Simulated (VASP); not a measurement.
These are PBEsol GGA, VASP's PBE PAW potentials (set 64) (plane waves; VASP) values and carry that method's errors.

VASP ran on this input.

### KPOINTS
```
Regular mesh
0
G
 11 11 11
0 0 0
```

**POSCAR**
```
Na
1
   -2.0827851530     2.0827851530     2.0827851530
    2.0827851530    -2.0827851530     2.0827851530
    2.0827851530     2.0827851530    -2.0827851530
Na
1
Direct
  0.0000000000   0.0000000000   0.0000000000
```

### INCAR
```
! general
SYSTEM  =  Na
PREC    =  Accurate
ENCUT   =  480
LREAL   =  .False.   ! projection in real space or not
LASPH   =  .True.

! electronic loop
EDIFF   =  1E-6   ! SCF stop (eV)
NELM    =  100   ! most electronic steps
ALGO    =  Normal

! smearing
ISMEAR  =  1   ! Methfessel-Paxton
SIGMA   =  0.1

! functional
GGA     =  PS

! ions
IBRION  =  2   ! conjugate gradients
NSW     =  60
ISIF    =  3   ! ions, shape and volume
EDIFFG  =  -0.01

! output
LWAVE   =  .False.
LCHARG  =  .False.
```

POTCAR, in this order: Na_pv (PBE.64 set). Program: vasp_std.

The resulting files:

OSZICAR:
```
       N       E                     dE             d eps       ncg     rms          rms(c)
DAV:   1     0.181536582185E+02    0.18154E+02   -0.38236E+03   791   0.787E+02
DAV:   2    -0.103767108879E+01   -0.19191E+02   -0.19186E+02   826   0.134E+02
DAV:   3    -0.140105724653E+01   -0.36339E+00   -0.36339E+00   959   0.263E+01
DAV:   4    -0.140445127614E+01   -0.33940E-02   -0.33940E-02  1029   0.232E+00
DAV:   5    -0.140448491229E+01   -0.33636E-04   -0.33636E-04   973   0.192E-01    0.238E-01
DAV:   6    -0.140277065616E+01    0.17143E-02   -0.31821E-03   896   0.111E+00    0.144E-01
DAV:   7    -0.140228265642E+01    0.48800E-03   -0.28442E-03   833   0.931E-01    0.456E-02
DAV:   8    -0.140222928942E+01    0.53367E-04   -0.20426E-04   847   0.346E-01    0.193E-03
DAV:   9    -0.140222951793E+01   -0.22851E-06   -0.82347E-07   637   0.138E-02
   1 F= -.14022295E+01 E0= -.14021085E+01  d E =-.140223E+01
```

File OUTCAR:
```
------------------------ aborting loop because EDIFF is reached ----------------------------------------
  FORCE on cell =-STRESS in cart. coord.  units (eV):
  Direction    XX          YY          ZZ          XY          YZ          ZX
  --------------------------------------------------------------------------------------
  Total       -0.0093449     -0.0093449     -0.0093449      0.0000000     -0.0000000      0.0000000
  in kB       -0.4142773     -0.4142773     -0.4142773      0.0000000     -0.0000000      0.0000000
  external PRESSURE =      -0.4142773 kB  Pullay stress =       0.0000000 kB
  volume of cell :       36.14
      direct lattice vectors                 reciprocal lattice vectors
    -2.082785153  2.082785153  2.082785153     0.000000000  0.240063167  0.240063167
     2.082785153 -2.082785153  2.082785153     0.240063167  0.000000000  0.240063167
     2.082785153  2.082785153 -2.082785153     0.240063167  0.240063167  0.000000000
 POSITION                                       TOTAL-FORCE (eV/Angst)
 -----------------------------------------------------------------------------------
      0.00000      0.00000      0.00000        -0.000000     -0.000000      0.000000
 -----------------------------------------------------------------------------------
    total drift:                                0.000000     -0.000000      0.000000
  FREE ENERGIE OF THE ION-ELECTRON SYSTEM (eV)
  ---------------------------------------------------
  free  energy   TOTEN  =        -1.4022295179 eV

  energy  without entropy=       -1.4018664735  energy(sigma->0) =       -1.40210850

 reached required accuracy - stopping structural energy minimisation
```
(Selected blocks of OUTCAR.)

**OUTCAR**
```
 val. band max:        0.3454781823   @ k =  -0.3636   0.4545   0.0909

 cond. band min:       0.4832765113   @ k =   0.1818   0.1818   0.1818


 Fermi energy:         0.3841722438

 k-point     1 :       0.0000    0.0000    0.0000
  band No.  band energies     occupation
      1     -24.3870      2.00000
      2     -24.3870      2.00000
      3     -24.3870      2.00000
      4      -2.9536      2.00000
      5      12.2762      0.00000
      6      12.2762      0.00000
      7      12.2762      0.00000

 k-point     2 :       0.0909    0.0000    0.0000
  band No.  band energies     occupation
      1     -24.3902      2.00000
      2     -24.3881      2.00000
      3     -24.3870      2.00000
      4      -2.8054      2.00000
      5      10.5570      0.00000
      6      11.4459      0.00000
      7      11.7749      0.00000

 k-point     3 :       0.1818    0.0000    0.0000
  band No.  band energies     occupation
      1     -24.3987      2.00000
      2     -24.3910      2.00000
      3     -24.3870      2.00000
      4      -2.3634      2.00000
      5       8.1642      0.00000
      6      10.3888      0.00000
      7      11.0074      0.00000

 k-point     4 :       0.2727    0.0000    0.0000
  band No.  band energies     occupation
      1     -24.4097      2.00000
      2     -24.3947      2.00000
      3     -24.3870      2.00000
      4      -1.6354      2.00000
      5       5.9485      0.00000
      6       9.5599      0.00000
      7      10.3783      0.00000

 k-point     5 :       0.3636    0.0000    0.0000
  band No.  band energies     occupation
      1     -24.4198      2.00000
      2     -24.3981      2.00000
      3     -24.3870      2.00000
      4      -0.6340      2.00000
      5       3.9553      0.00000
      6       9.0005      0.00000
      7       9.9505      0.00000

 k-point     6 :       0.4545    0.0000    0.0000
  band No.  band energies     occupation
      1     -24.4257      2.00000
...
```

The crystal is Na in the bcc structure, a metal: the apparent gap between "val. band max" and "cond. band min" comes only from the finite k-point mesh. It was relaxed first, which changed the volume by -7 %. The start is the result of an earlier pass.
